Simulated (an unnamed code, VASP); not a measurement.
# ZrS2: VASP beside the unnamed code

One calculation is typed for both programs; each brings its own data sets. How far apart do they land? Of the first pair: The structure shown is the start of the unnamed-code relaxation below; VASP solves that cell, so the two are compared at the walk's first step.

Calculated with the unnamed code; plane waves, with VASP 6.6.1 beside it; PBE with D3(BJ).

### 1. The structure

Symmetry: P-3m1, No. 164, trigonal system. The conventional cell has a = 3.675 Å, b = 3.675 Å, c = 5.830 Å, α = 90.00°, β = 90.00°, γ = 120.00°. S has 3 Zr at 2.57 Å nearest. Zr has 6 S at 2.57 Å nearest. Farther neighbours and most contacts between anions are not listed.

### 2. The unnamed code: relaxation, PBE with D3(BJ)

The unnamed code runs on its default PAW (the set named soft_2) files.

The two programs are compared at the cell with which this relaxation starts, whose forces are those of its first step.

The input, input.yaml:

```yaml
crystal:
  lattice:
    - [3.675, 0.0, 0.0]
    - [-1.8375, 3.1826433589, 0.0]
    - [0.0, 0.0, 5.83]
  atoms:
    - { symbol: S, position: [0.3333333333, 0.6666666667, 0.0] }
    - { symbol: Zr, position: [0.0, 0.0, 0.2487135506] }
    - { symbol: S, position: [0.6666666667, 0.3333333333, 0.4974271012] }
kpoints:
  mp_grid: { grid: [8, 8, 4] }
scf:
  occupations: { method: fixed }
  max_iter: 120
hamiltonian:
  xc: pbe
  dispersion: d3bj
output: {}
relax:
  f_tol: 0.01
  max_steps: 40
  cell: { fix: [a, b, angles] }
```

On the command line:

```sh
$ dft run input.yaml --threads 4 --pin off --max-ram 10240MiB --backend cpu --events-out ev --progress --plain --runs-dir out
```

Numbers of over 12 decimals in the logs are rounded to 6 here.

Output:

```text
Engine: dft, x86_64-unknown-linux-gnu
Pseudopotentials: kind: paw
Pseudopotential: S, paw, valence charge 6, recommended cutoff 420 eV (normal), S.paw
Pseudopotential: Zr, paw, valence charge 12, recommended cutoff 420 eV (normal), Zr.paw
Functional definition: PBE
  parameter kappa = 0.804
  parameter beta = 0.066725
  exchange = pbe_x(kappa = kappa, mu = beta*pi^2/3)
  correlation = pbe_c(beta = beta)
Crystal: 3 atoms, lattice volume = 68.189 Å³
Basis set: ecut = 420 eV, 1339 PW (Γ), exchange–correlation on 50×50×80 points (8 copies of the dense FFT grid, shifted against one another)
Bands: 16, of which v1, the nominal top of the filled ones, is band 12 counted from 1 (11 counted from 0)
Symmetry: 12 space group operations
Space group: P-3m1 (ITA 164), of the structure as read, at distance tolerance 4.1e-5 Å
k-points: 35 of 256
Non-local potential: S, projectors of the file, l = 0: 2, l = 1: 2, l = 2: 2
Non-local potential: Zr, projectors of the file, l = 0: 3, l = 1: 2, l = 2: 2, l = 3: 2
PAW form: soft (Blöchl's): semilocal exchange-correlation on the pseudo side does not see the compensation charge
PAW one-centre angular grid: S, 110 points (default); XC on 64 Gauss nodes
PAW one-centre angular grid: Zr, 590 points (default); XC on 64 Gauss nodes
Initial density: superposition of atomic densities (neutral atoms: chi_scale 0, normalization atom), corrected by the library's trained network
Initial wavefunctions: pseudopotential atomic-orbital guess
Functional: x = pbe(κ = 0.804, μ = 0.219515), c = pbe(β = 0.066725)
SCF iter   1: F=—  HF=-5993.655707 eV  |F-HF|=—  |Δ(HF+E_count)|=         —  Δρ=1.37e-3  dr2=1.83e-3  ethr=1.77e-3  ⟨swp⟩=4.6  Hψ=2738  notcnv=0  defer=50
preconditioner: auto → Resta (q_TF=auto, 2.292 Å⁻¹)  ε∞=6.4  [insulator: Δε(μ)=0.831 eV  Ē_g=7.759 eV  n_scr=22 (ndim 8)  ℏωp=18.0 eV  f_vac=0.015  ε∞_Penn≈6.4]
SCF iter   2: F=—  HF=-5993.654933 eV  |F-HF|=—  |Δ(HF+E_count)|=   7.73e-4  Δρ=7.10e-4  dr2=3.58e-4  ethr=7.62e-6  ⟨swp⟩=2.3  Hψ=1202  notcnv=0  defer=69
SCF iter   3: F=—  HF=-5993.655104 eV  |F-HF|=—  |Δ(HF+E_count)|=   1.70e-4  Δρ=1.67e-4  dr2=1.81e-5  ethr=1.49e-6  ⟨swp⟩=2.0  Hψ=815  notcnv=0  defer=66
SCF iter   4: F=—  HF=-5993.655200 eV  |F-HF|=—  |Δ(HF+E_count)|=   9.60e-5  Δρ=5.38e-5  dr2=2.62e-6  ethr=7.53e-8  ⟨swp⟩=2.1  Hψ=798  notcnv=0
SCF iter   5: F=—  HF=-5993.655202 eV  |F-HF|=—  |Δ(HF+E_count)|=   1.98e-6  Δρ=1.27e-5  dr2=2.28e-7  ethr=1.09e-8  ⟨swp⟩=2.0  Hψ=790  notcnv=0
SCF iter   6: F=-5993.655202 eV  HF=-5993.655202 eV  |F-HF|=1.49e-8  |Δ(HF+E_count)|=   1.51e-7  Δρ=5.43e-6  dr2=4.34e-8  ethr=4.17e-10  ⟨swp⟩=4.6  Hψ=1993  notcnv=0
SCF 1 converged in 6 iterations: F = -5993.655202 eV  dr2 = 4.34e-8
  greatest PAW one-centre occupation: 0.995 electrons in one spin orbital (limit 2), on the Zr atom at site 1 (counted from 0), in its partial waves of l = 0
relax step   1: F+E_penalty+E_count = -5993.65520184 eV  Δ(F+E_penalty+E_count) = +0.000e0 eV  max|allowed force component| = 4.850e-2 eV/Å  Δτ_max = 0.0000 Å  P = -1.702 GPa  Ω = 68.189 Å³  fix = [a, b, alpha, beta, gamma]  reactions: a -1.984, b -1.984 GPa  (6 SCF iters, dr2 threshold 1.00e-7 eV, accepted)
[...]
relax step   2: F+E_penalty+E_count = -5993.65985616 eV  Δ(F+E_penalty+E_count) = -4.654e-3 eV  max|allowed force component| = 3.056e-2 eV/Å  Δτ_max = 0.0191 Å  P = -1.029 GPa  Ω = 66.807 Å³  energy of the carried Pulay correction = +1.412e-4 eV  fix = [a, b, alpha, beta, gamma]  reactions: a -1.568, b -1.568 GPa  (6 SCF iters, dr2 threshold 3.00e-7 eV, accepted)
[...]
relax step   3: F+E_penalty+E_count = -5993.65992611 eV  Δ(F+E_penalty+E_count) = -6.996e-5 eV  max|allowed force component| = 3.178e-2 eV/Å  Δτ_max = 0.0119 Å  P = -1.215 GPa  Ω = 66.460 Å³  energy of the carried Pulay correction = +1.772e-4 eV  fix = [a, b, alpha, beta, gamma]  reactions: a -1.778, b -1.778 GPa  (5 SCF iters, dr2 threshold 5.84e-8 eV, accepted)
[...]
relax step   4: F+E_penalty+E_count = -5993.66003913 eV  Δ(F+E_penalty+E_count) = -1.130e-4 eV  max|allowed force component| = 3.070e-4 eV/Å  Δτ_max = 0.0055 Å  P = -1.111 GPa  Ω = 66.606 Å³  energy of the carried Pulay correction = +1.620e-4 eV  fix = [a, b, alpha, beta, gamma]  reactions: a -1.667, b -1.667 GPa  (5 SCF iters, dr2 threshold 6.31e-8 eV, accepted)
[...]
relax step   5: F+E_penalty+E_count = -5993.65989518 eV  Δ(F+E_penalty+E_count) = +1.440e-4 eV  max|allowed force component| = 3.480e-4 eV/Å  Δτ_max = 0.0000 Å  P = -1.113 GPa  Ω = 66.606 Å³  fix = [a, b, alpha, beta, gamma]  reactions: a -1.668, b -1.668 GPa  stress off target by 2.93e-3 GPa on what of the cell is left free  SCF on the basis re-selected at this cell (its energy is not comparable with the rows above)  (5 SCF iters)
basis re-selected at this cell: Δ(F+E_penalty+E_count) = +1.440e-4 eV, ΔP = -0.001 GPa vs the last step (what re-selecting the basis moved, of the pressure what is left beyond the Pulay correction that the steps carried, after the strain that the cell walked since its last selection, with what the two solves' SCF thresholds leave and, on support functions, any second-order correction that the steps lacked; it is no m [...]
SCF converged after 5 iterations
Free energy (F): -5993.659895 eV
Harris-Foulkes:  -5993.659895 eV  (|F-HF|=2.91e-11)
Internal energy: -5993.659895 eV  (E = F + TS)
E sigma→0 (E₀):  -5993.659895 eV
Fermi energy:    7.610205 eV
--- Per-component energies (eV) ---
  E_band       = -157.655404
  E_kinetic    = 546.859580
  E_local      = -1233.873366  (includes V_loc(G=0)·N_el)
  E_nonlocal   = 134.633260
  E_hartree    = 425.529574
  E_xc         = -356.979494
  E_vxc        = -367.129104  (∫ρ·V_xc dr)
  E_paw        = -4153.835246  (= ΣΔE_a)
  E_vpaw       = -89.204953  (= ΣTr[D̂ρ^β])
  E_aug_tail   = 0.000027  (compensation charges beyond the density's cutoff)
  E_ewald      = -1354.924006
  E_disp       = -1.070225  (pairwise vdW)
  E_smearing   = -0.000000  (= −TS)
  E_closure    = 0.000000  (closes the sum)
  Σ components = -5993.659895   (vs F -5993.659895, Δ=0.00e0)
--- Forces (eV/Å), atoms counted from 1 ---
  atom   1  S      0.00000000     0.00000000    -0.00034804
  atom   2  Zr     0.00000000     0.00000000     0.00000000
  atom   3  S      0.00000000    -0.00000000     0.00034804
  max |Σ_I F_I| component: 5.42e-20 eV/Å
--- Stress (GPa, compression-positive) ---
       -1.667626       0.000000       0.000000
       -0.000000      -1.667626       0.000000
        0.000000       0.000000      -0.002934
  P = ⅓ Tr σ = -1.1127 GPa (-11.127 kbar)
--- Relaxed structure (4 steps of the walk, 4 accepted, 1 SCFs on fresh bases) ---
  F+E_penalty+E_count = -5993.65989518 eV   max|allowed force component| = 3.480e-4 eV/Å   (the final SCF, on the basis selected at the relaxed cell)
  cell:  # Å, volume = 66.6062 Å³
    - [3.675000, 0, 0]
    - [-1.837500, 3.182643, 0]
    - [0, 0, 5.694683]
  atoms:
    - { symbol: S, position: [0.333333, 0.666667, -0.00436872] }
    - { symbol: Zr, position: [0, 0, 0.248714] }
    - { symbol: S, position: [0.666667, 0.333333, 0.501796] }
```

It took 1.5 s on 4 threads of Intel Xeon 6975P-C (Granite Rapids), shared host; peak memory 0.46 GiB.

### 3. VASP: single point, PBE with D3(BJ), start cell, pair 1

The same cell, functional and mesh now go to VASP, with its own data sets.

Lines of VASP's logs that name or quote its potential files are left out.

The input, INCAR:

```
SYSTEM = ZrS2
PREC = Accurate
ENCUT = 400
EDIFF = 1E-06
NELM = 120
ISMEAR = 0
SIGMA = 0.01
LREAL = .FALSE.
ALGO = Normal
GGA = PE
IVDW = 12
NBANDS = 18
LASPH = .TRUE.
LORBIT = 11
LWAVE = .FALSE.
LCHARG = .FALSE.
ISIF = 2
GGA_COMPAT = .FALSE.
EFERMI = MIDGAP
```

The input, POSCAR:

```
ZrS2
1.0
    3.6750000000      0.0000000000      0.0000000000
   -1.8375000000      3.1826430000      0.0000000000
    0.0000000000      0.0000000000      5.8300000000
S Zr
2 1
Direct
    0.3333333333      0.6666666667      0.0000000000
    0.6666666667      0.3333333333      0.4974271012
    0.0000000000      0.0000000000      0.2487135506
```

The input, KPOINTS:

```
Automatic mesh
0
Gamma
8 8 4
0 0 0
```

PAW data sets: S and Zr_sv (PBE family, release 64).

On the command line:

```sh
$ mpirun -np 1 vasp_std
```

Output:

```text
[banner, memory and clock lines left out]
running    1 mpi-ranks, on    1 nodes
 distrk:  each k-point on    1 cores,    1 groups
 distr:  one band on    1 cores,    1 groups

 POSCAR found type information on POSCAR S Zr
 POSCAR found :  2 types and       3 ions
 LDA part: xc-table for (Slater+PW92), standard interpolation
 POSCAR, INCAR and KPOINTS ok, starting setup
 FFT: planning ... GRIDC
 FFT: planning ... GRID_SOFT
 FFT: planning ... GRID
 WAVECAR not read
 entering main loop
       N       E                     dE             d eps       ncg     rms          rms(c)
DAV:   1     0.141843141867E+03    0.14184E+03   -0.10627E+04  1260   0.100E+03
DAV:   2    -0.131976492125E+02   -0.15504E+03   -0.15216E+03  1602   0.271E+02
DAV:   3    -0.232851789031E+02   -0.10088E+02   -0.10056E+02  2208   0.575E+01
DAV:   4    -0.235266997081E+02   -0.24152E+00   -0.24136E+00  1734   0.863E+00
DAV:   5    -0.235370566641E+02   -0.10357E-01   -0.10356E-01  1950   0.132E+00    0.158E+01
DAV:   6    -0.214480811545E+02    0.20890E+01   -0.67669E+00  1396   0.147E+01    0.772E+00
DAV:   7    -0.213953873045E+02    0.52694E-01   -0.57426E-01  1912   0.422E+00    0.389E+00
DAV:   8    -0.214002553618E+02   -0.48681E-02   -0.88842E-02  1530   0.186E+00    0.624E-01
DAV:   9    -0.214004181994E+02   -0.16284E-03   -0.12295E-02  1558   0.687E-01    0.535E-01
DAV:  10    -0.214006969000E+02   -0.27870E-03   -0.17315E-03  1588   0.294E-01    0.171E-01
DAV:  11    -0.214006748565E+02    0.22044E-04   -0.12129E-04  1710   0.643E-02    0.600E-02
DAV:  12    -0.214006977220E+02   -0.22865E-04   -0.58653E-05  1412   0.488E-02    0.318E-02
DAV:  13    -0.214006974284E+02    0.29362E-06   -0.18133E-06  1338   0.761E-03
   1 F= -.22442530E+02 E0= -.22442530E+02  d E =0.000000E+00
```

Parts of OUTCAR (step 3):

```text
ion  position               nearest neighbor table
   1  0.333  0.667  0.000-   3 2.57   3 2.57   3 2.57
   2  0.667  0.333  0.497-   3 2.57   3 2.57   3 2.57
   3  0.000  0.000  0.249-   1 2.57   2 2.57   2 2.57   1 2.57   2 2.57   1 2.57

  LATTYP: Found a hexagonal cell.
 ALAT       =     3.6750000000
 C/A-ratio  =     1.5863945578

 Subroutine GETGRP returns: Found 12 space group operations
 (whereof  6 operations were pure point group operations)

The static configuration has the point symmetry C_3v.
 The point group associated with its full space group is D_3d.

 Found     35 irreducible k-points:

   k-points           NKPTS =     35   k-points in BZ     NKDIM =     35   number of bands    NBANDS=     18

   dimension x,y,z NGX =    24 NGY =   24 NGZ =   40
   dimension x,y,z NGXF=    48 NGYF=   48 NGZF=   80

   ENCUT  =  400.0 eV  29.40 Ry    5.42 a.u.   5.99  5.99  9.51*2*pi/ulx,y,z

   NELECT =      24.0000    total number of electrons

 k-points in reciprocal lattice and weights: Automatic mesh
   0.00000000  0.00000000  0.00000000       0.004
   0.12500000  0.00000000  0.00000000       0.023
   0.25000000  0.00000000  0.00000000       0.023
   0.37500000  0.00000000  0.00000000       0.023
   0.50000000  0.00000000  0.00000000       0.012
   0.12500000  0.12500000  0.00000000       0.023
   0.25000000  0.12500000  0.00000000       0.047
   0.37500000  0.12500000  0.00000000       0.047
   0.25000000  0.25000000  0.00000000       0.023
[...]
0.25000000  0.25000000  0.50000000       0.023
   0.37500000  0.25000000  0.50000000       0.023

 average (electrostatic) potential at core
       1 -85.8218       2 -85.8218       3 -79.3374

 E-fermi :   5.1538

 k-point     1 :       0.0000    0.0000    0.0000
  band No.  band energies     occupation
    ...
      8       1.8559      2.00000
      9       1.8559      2.00000
     10       4.5433      2.00000
     11       4.5433      2.00000
     12       4.7363      2.00000
     13       6.2125      0.00000
     14       6.2125      0.00000
     15       6.9880      0.00000
     16       9.4960      0.00000
     17       9.4960      0.00000
    ...

 k-point     2 :       0.1250    0.0000    0.0000
  band No.  band energies     occupation
    ...
      8       1.7252      2.00000
      9       1.9504      2.00000
     10       3.6079      2.00000
     11       4.1441      2.00000
     12       4.7005      2.00000
     13       6.2893      0.00000
     14       6.6744      0.00000
     15       7.1583      0.00000
     16       9.1962      0.00000
     17       9.4750      0.00000
    ...

 k-point     3 :       0.2500    0.0000    0.0000
  band No.  band energies     occupation
    ...
      8       1.5932      2.00000
      9       2.1357      2.00000
     10       2.1536      2.00000
     11       3.6211      2.00000
     12       4.1983      2.00000
     13       6.0741      0.00000
     14       7.3117      0.00000
     15       7.6135      0.00000
     16       9.5580      0.00000
     17       9.6732      0.00000
    ...

 Edisp (eV)   -1.04183

  Total      -0.87639    -0.87639    -0.49899    -0.00000     0.00000     0.00000
  in kB     -20.59172   -20.59172   -11.72431    -0.00000     0.00000     0.00000
  external pressure =      -17.64 kB  Pullay stress =        0.00 kB

  energy-cutoff  :      400.00
  volume of cell :       68.19
      direct lattice vectors                 reciprocal lattice vectors
     3.675000000  0.000000000  0.000000000     0.272108844  0.157102132  0.000000000
    -1.837500000  3.182643000  0.000000000     0.000000000  0.314204264  0.000000000
     0.000000000  0.000000000  5.830000000     0.000000000  0.000000000  0.171526587

 POSITION                                       TOTAL-FORCE (eV/Angst)
 -----------------------------------------------------------------------------------
     -0.00000      2.12176      0.00000        -0.000000      0.000000      0.038830
      1.83750      1.06088      2.90000         0.000000      0.000000     -0.038830
      0.00000      0.00000      1.45000        -0.000000      0.000000      0.000000
 -----------------------------------------------------------------------------------
    total drift:                                0.000000     -0.000000     -0.000003

  FREE ENERGIE OF THE ION-ELECTRON SYSTEM (eV)
  ---------------------------------------------------
  free  energy   TOTEN  =       -22.4425297249 eV

  energy  without entropy=      -22.4425297249  energy(sigma->0) =      -22.44252972

 total charge
# of ion       s       p       d       tot
------------------------------------------
    1        1.345   2.410   0.000   3.755
    2        1.345   2.410   0.000   3.755
    3        2.171   6.022   1.433   9.626
--------------------------------------------------
tot          4.862  10.842   1.433  17.137

[... 3 further parts left out ...]
```

The run ends at a pressure of -1.76 GPa, with forces up to 0.039 eV/Å.

### 4. Differences

Known differences besides the potentials themselves: fixed occupations in the unnamed code, narrow Gaussian smearing in VASP; the cutoff is 420 eV in the unnamed code and 400 eV in VASP. Total energies have different zeros and are not compared.

The largest component of a force difference here is 10 meV/Å.

### 5. The unnamed code: relaxation, PBE with D3(BJ)

This run makes the geometry at which the two programs are then compared. The cell compared in this pair holds 66.61 Å³, against 68.19 Å³ for the pair before.

The structure compared here is the end of the unnamed-code relaxation.

This is the run of step 2 again, met here at its other cell.

### 6. VASP: single point, PBE with D3(BJ), cell relaxed in part, pair 2

The same cell, functional and mesh now go to VASP, with its own data sets.

INCAR: that of step 3 with these lines changed.

```diff
@@ -2,3 +2,3 @@
 PREC = Accurate
-ENCUT = 400
+ENCUT = 500
 EDIFF = 1E-06
```

The input, POSCAR:

```
ZrS2
1.0
    3.6750000000      0.0000000000      0.0000000000
   -1.8375000000      3.1826433589      0.0000000000
    0.0000000000      0.0000000000      5.6946833975
S Zr
2 1
Direct
    0.3333333333      0.6666666667      0.9956312844
    0.6666666667      0.3333333333      0.5017958168
    0.0000000000      0.0000000000      0.2487135506
```

KPOINTS is that of step 3.

On the command line:

```sh
$ mpirun -np 1 vasp_std
```

Output:

```text
[... set-up lines as in an earlier step ...]
 entering main loop
       N       E                     dE             d eps       ncg     rms          rms(c)
DAV:   1     0.166657953816E+03    0.16666E+03   -0.11998E+04  1260   0.119E+03
DAV:   2    -0.117593663778E+02   -0.17842E+03   -0.17449E+03  1594   0.300E+02
DAV:   3    -0.232101100991E+02   -0.11451E+02   -0.11406E+02  2148   0.649E+01
DAV:   4    -0.234857916903E+02   -0.27568E+00   -0.27539E+00  1748   0.966E+00
[...]
DAV:  12    -0.213778307331E+02   -0.23826E-04   -0.58537E-05  1424   0.487E-02    0.304E-02
DAV:  13    -0.213778296666E+02    0.10665E-05   -0.23210E-06  1440   0.823E-03    0.147E-02
DAV:  14    -0.213778298815E+02   -0.21498E-06   -0.12363E-06  1320   0.652E-03
   1 F= -.22447781E+02 E0= -.22447781E+02  d E =0.000000E+00
```

From OUTCAR (step 6):

```text
 Edisp (eV)   -1.06995

  Total      -0.71204    -0.71204     0.00138     0.00000     0.00000     0.00000
  in kB     -17.12771   -17.12771     0.03313     0.00000     0.00000     0.00000
  external pressure =      -11.41 kB  Pullay stress =        0.00 kB

 POSITION                                       TOTAL-FORCE (eV/Angst)
 -----------------------------------------------------------------------------------
     -0.00000      2.12176      5.66980        -0.000000     -0.000000     -0.007318
      1.83750      1.06088      2.85757         0.000000      0.000000      0.007318
      0.00000      0.00000      1.41634         0.000000      0.000000      0.000000
 -----------------------------------------------------------------------------------
    total drift:                               -0.000000     -0.000000      0.000001

  FREE ENERGIE OF THE ION-ELECTRON SYSTEM (eV)
  ---------------------------------------------------
  free  energy   TOTEN  =       -22.4477805019 eV

  energy  without entropy=      -22.4477805019  energy(sigma->0) =      -22.44778050

[... 1 part as in an earlier step ...]

[... 2 further parts left out ...]
[key lines of the parts left out:]
E-fermi :   5.4900
```

The run ends at a pressure of -1.14 GPa, with forces up to 0.0073 eV/Å.

### 7. Comparison

What differs besides the data sets and the points named for the pairs above, as far as they apply: the cutoff is 420 eV in the unnamed code and 500 eV in VASP; the unnamed code's pressure holds a Pulay correction, VASP's none. Total energies have different zeros and are not compared.

Compared:

```
              quantity  unnamed  VASP  difference
        pressure (GPa)   -1.11  -1.14       +0.03
gap on the k mesh (eV)   0.722  0.726      -0.004
```

The largest component of a force difference here is 7 meV/Å. A gap on the mesh is an upper bound, since the band edges may lie between its points.

### 8. What came out

```json
{"r.m.s. force difference (single point, PBE with D3(BJ), start cell, pair 1)": "4.6 meV/Å", "difference in gap on the k mesh (single point, PBE with D3(BJ), cell relaxed in part, pair 2)": "-0.0037 eV"}
```

In words: The r.m.s. force difference is 4.6 meV/Å (single point, PBE with D3(BJ), start cell, pair 1), within the 12 meV/Å picked in this series as the mark of a large difference. How closely two codes agree says nothing of how well the functional describes the real material.

[Lines on the potential files, build, host, timing and source positions are cut from VASP's logs without a mark.]

[Logs are printed without paths, hosts, clocks, repeated set-up lines and the standing remarks that a program may print on its own settings, such as how far it seeks lower states.]

[Hosts, paths, dates, database ids (printed as entryN), source tags and the programs' standing remarks are cut or masked in the printed files.]

[VASP runs that did not converge can be left out without a line of their own.]
